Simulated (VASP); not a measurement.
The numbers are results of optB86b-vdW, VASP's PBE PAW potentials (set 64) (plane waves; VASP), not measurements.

A VASP calculation is set up with these files.

### POSCAR
```
MoSe2
1.0
  1.6337476738  -2.8297343989   0.0000000000
  1.6337476738   2.8297343989   0.0000000000
  0.0000000000   0.0000000000  12.8755896057
Mo Se
2 4
Cartesian
  1.6337476738   0.9432466861   3.2188974014
  1.6337476738  -0.9432466861   9.6566922043
  1.6337476738   0.9432466861  11.3179198233
  1.6337476738  -0.9432466861   4.8801250205
  1.6337476738  -0.9432466861   1.5576697824
  1.6337476738   0.9432466861   7.9954645852
```

**INCAR**
```
! general
SYSTEM    =  MoSe2
PREC      =  Accurate
ENCUT     =  520   ! plane-wave cut-off (eV)
LREAL     =  .False.   ! projection in real space or not
LASPH     =  .True.

! electronic loop
EDIFF     =  1E-7
NELM      =  100   ! most electronic steps
ALGO      =  Normal
LMAXMIX   =  4   ! l cut-off of mixed one-centre charges

! smearing
ISMEAR    =  0   ! Gaussian
SIGMA     =  0.05

! functional
GGA       =  MK
LUSE_VDW  =  .True.
AGGAC     =  0.0
PARAM1    =  0.1234
PARAM2    =  1.0

! ions
IBRION    =  2
NSW       =  30   ! most ionic steps
ISIF      =  4
EDIFFG    =  -0.01   ! ionic stop

! output
LWAVE     =  .False.
LCHARG    =  .False.
```

KPOINTS:
```
Automatic mesh
0
Gamma
8 8 2
0 0 0
```

POTCAR, in this order: Mo_sv Se (PBE.64 set). Program: vasp_std.

Output

**OUTCAR**
```
 ion  position               nearest neighbor table
   1  0.333  0.667  0.250-   4 2.51   5 2.51   4 2.51   5 2.51   4 2.51   5 2.51
   2  0.667  0.333  0.750-   3 2.51   6 2.51   3 2.51   6 2.51   3 2.51   6 2.51
   3  0.333  0.667  0.879-   2 2.51   2 2.51   2 2.51
   4  0.667  0.333  0.379-   1 2.51   1 2.51   1 2.51
   5  0.667  0.333  0.121-   1 2.51   1 2.51   1 2.51
   6  0.333  0.667  0.621-   2 2.51   2 2.51   2 2.51
  LATTYP: Found a hexagonal cell.
 ALAT       =     3.2674957123
 C/A-ratio  =     3.9405069629
 Subroutine PRICEL returns:
 Original cell was already a primitive cell.
 Subroutine GETGRP returns: Found 24 space group operations
The static configuration has the point symmetry D_3d.
 The point group associated with its full space group is D_6h.
The dynamic configuration has the point symmetry D_3d.
 Subroutine INISYM returns: Found 24 space group operations
 Subroutine IBZKPT returns following result:
 Found     20 irreducible k-points:

 Following reciprocal coordinates:
            Coordinates               Weight
  0.000000  0.000000  0.000000      1.000000
  0.125000 -0.000000  0.000000      6.000000
  0.250000 -0.000000  0.000000      6.000000
...
```

**OSZICAR**
```
       N       E                     dE             d eps       ncg     rms          rms(c)
DAV:   1     0.456402934406E+03    0.45640E+03   -0.29243E+04  1408   0.157E+03
DAV:   2    -0.445324878407E+01   -0.46086E+03   -0.45072E+03  1550   0.384E+02
DAV:   3    -0.295752009584E+02   -0.25122E+02   -0.24946E+02  1604   0.756E+01
DAV:   4    -0.301032156294E+02   -0.52801E+00   -0.52633E+00  1488   0.107E+01
DAV:   5    -0.301182579828E+02   -0.15042E-01   -0.15037E-01  1662   0.152E+00    0.262E+01
DAV:   6    -0.288945350333E+02    0.12237E+01   -0.15614E+01  1364   0.203E+01    0.765E+00
DAV:   7    -0.285671049686E+02    0.32743E+00   -0.10151E+01  1421   0.144E+01    0.708E+00
DAV:   8    -0.282029068706E+02    0.36420E+00   -0.15888E+00  1564   0.638E+00    0.176E+00
DAV:   9    -0.282078257895E+02   -0.49189E-02   -0.14340E-01  1592   0.182E+00    0.948E-01
DAV:  10    -0.282034557500E+02    0.43700E-02   -0.29578E-02  1556   0.972E-01    0.123E-01
DAV:  11    -0.282036816792E+02   -0.22593E-03   -0.10207E-03  1540   0.173E-01    0.536E-02
DAV:  12    -0.282036644328E+02    0.17246E-04   -0.22754E-04  1597   0.871E-02    0.120E-02
DAV:  13    -0.282036727833E+02   -0.83505E-05   -0.33113E-05  1464   0.321E-02    0.118E-02
DAV:  14    -0.282036728636E+02   -0.80337E-07   -0.59241E-06  1621   0.137E-02    0.209E-03
DAV:  15    -0.282036729167E+02   -0.53037E-07   -0.17460E-07  1112   0.212E-03
   1 F= -.28203673E+02 E0= -.28203673E+02  d E =-.282037E+02
       N       E                     dE             d eps       ncg     rms          rms(c)
DAV:   1    -0.282221737960E+02   -0.18501E-01   -0.16660E+00  1268   0.638E+00    0.106E+00
DAV:   2    -0.282241968161E+02   -0.20230E-02   -0.96924E-02  1445   0.128E+00    0.463E-01
DAV:   3    -0.282234175739E+02    0.77924E-03   -0.18913E-02  1459   0.682E-01    0.411E-01
DAV:   4    -0.282222939232E+02    0.11237E-02   -0.42091E-03  1576   0.307E-01    0.183E-01
DAV:   5    -0.282222757923E+02    0.18131E-04   -0.49434E-04  1639   0.108E-01    0.321E-02
DAV:   6    -0.282222607664E+02    0.15026E-04   -0.65496E-05  1468   0.442E-02    0.150E-02
DAV:   7    -0.282222598393E+02    0.92710E-06   -0.11187E-05  1626   0.138E-02    0.562E-03
DAV:   8    -0.282222596609E+02    0.17848E-06   -0.10987E-06  1450   0.570E-03    0.219E-03
DAV:   9    -0.282222596810E+02   -0.20151E-07   -0.60693E-08   935   0.135E-03
   2 F= -.28222260E+02 E0= -.28222260E+02  d E =-.185868E-01
       N       E                     dE             d eps       ncg     rms          rms(c)
DAV:   1    -0.282223220649E+02   -0.62404E-04   -0.51548E-03  1268   0.353E-01    0.591E-02
DAV:   2    -0.282223296618E+02   -0.75970E-05   -0.28772E-04  1451   0.701E-02    0.248E-02
DAV:   3    -0.282223280135E+02    0.16484E-05   -0.48162E-05  1479   0.350E-02    0.216E-02
DAV:   4    -0.282223254209E+02    0.25925E-05   -0.11242E-05  1529   0.159E-02    0.996E-03
DAV:   5    -0.282223257357E+02   -0.31476E-06   -0.12334E-06  1406   0.557E-03    0.180E-03
DAV:   6    -0.282223256424E+02    0.93273E-07   -0.16914E-07   865   0.225E-03
   3 F= -.28222326E+02 E0= -.28222326E+02  d E =-.186527E-01
       N       E                     dE             d eps       ncg     rms          rms(c)
DAV:   1    -0.282495519361E+02   -0.27226E-01   -0.12179E+00  1248   0.697E+00    0.921E-01
DAV:   2    -0.282341935570E+02    0.15358E-01   -0.10102E-01  1457   0.165E+00    0.517E-01
DAV:   3    -0.282303838436E+02    0.38097E-02   -0.18178E-02  1456   0.707E-01    0.203E-01
DAV:   4    -0.282291244571E+02    0.12594E-02   -0.56465E-03  1484   0.368E-01    0.987E-02
DAV:   5    -0.282290563116E+02    0.68146E-04   -0.50111E-04  1490   0.105E-01    0.221E-02
DAV:   6    -0.282290543316E+02    0.19800E-05   -0.49356E-05  1513   0.328E-02    0.121E-02
DAV:   7    -0.282290546928E+02   -0.36116E-06   -0.40828E-06  1473   0.115E-02    0.449E-03
DAV:   8    -0.282290546834E+02    0.93733E-08   -0.69902E-07  1345   0.450E-03
   4 F= -.28229055E+02 E0= -.28229055E+02  d E =-.672904E-02
       N       E                     dE             d eps       ncg     rms          rms(c)
DAV:   1    -0.282553056665E+02   -0.26251E-01   -0.14239E+00  1240   0.755E+00    0.995E-01
DAV:   2    -0.282374159547E+02    0.17890E-01   -0.11637E-01  1442   0.177E+00    0.554E-01
DAV:   3    -0.282330246756E+02    0.43913E-02   -0.20443E-02  1450   0.755E-01    0.219E-01
DAV:   4    -0.282315865627E+02    0.14381E-02   -0.65112E-03  1508   0.395E-01    0.105E-01
DAV:   5    -0.282315062451E+02    0.80318E-04   -0.59589E-04  1506   0.114E-01    0.239E-02
DAV:   6    -0.282315030617E+02    0.31834E-05   -0.57662E-05  1490   0.365E-02    0.125E-02
DAV:   7    -0.282315035710E+02   -0.50929E-06   -0.53538E-06  1535   0.125E-02    0.509E-03
DAV:   8    -0.282315035302E+02    0.40801E-07   -0.84275E-07  1312   0.541E-03
   5 F= -.28231504E+02 E0= -.28231504E+02  d E =-.917789E-02
```

File OUTCAR:
```
------------------------ aborting loop because EDIFF is reached ----------------------------------------
  FORCE on cell =-STRESS in cart. coord.  units (eV):
  Direction    XX          YY          ZZ          XY          YZ          ZX
  --------------------------------------------------------------------------------------
  Total        1.2062395      1.2062400      1.2402485     -0.0000000      0.0000000      0.0000000
  in kB       16.2336570     16.2336625     16.6913526     -0.0000000      0.0000000      0.0000000
  external PRESSURE =      16.3862240 kB  Pullay stress =       0.0000000 kB
  volume of cell :      119.05
      direct lattice vectors                 reciprocal lattice vectors
     1.641924620 -2.843897348 -0.000000000     0.304520679 -0.175815066  0.000000000
     1.641924620  2.843897348  0.000000000     0.304520679  0.175815066  0.000000000
    -0.000000000  0.000000000 12.747665259     0.000000000 -0.000000000  0.078445737
  FREE ENERGIE OF THE ION-ELECTRON SYSTEM (eV)
  ---------------------------------------------------
  free  energy   TOTEN  =       -28.2315035302 eV

  energy  without entropy=      -28.2315035302  energy(sigma->0) =      -28.23150353

 reached required accuracy - stopping structural energy minimisation
```
(Selected blocks of OUTCAR.)

CONTCAR:
```
MoSe2
   1.00000000000000
     1.6419246200853479   -2.8438973479459042   -0.0000000000000000
     1.6419246200853479    2.8438973479459042    0.0000000000000000
    -0.0000000000000000    0.0000000000000000   12.7476652586719830
  Mo              Se
     2     4
Direct
     0.3333330000000032    0.6666669999999968    0.2500000000000000
     0.6666669999999968    0.3333330000000032    0.7500000000000000
     0.3333330000000032    0.6666669999999968    0.8816986165911255
     0.6666669999999968    0.3333330000000032    0.3816986165911253
     0.6666669999999968    0.3333330000000032    0.1183013834088747
     0.3333330000000032    0.6666669999999968    0.6183013834088745
```

The compound is MoSe2 in the 2H layered structure. This cell is one point of a volume scan, at 0.97 of the reference volume. Symmetry was kept, so distortions that lower it aren't found.
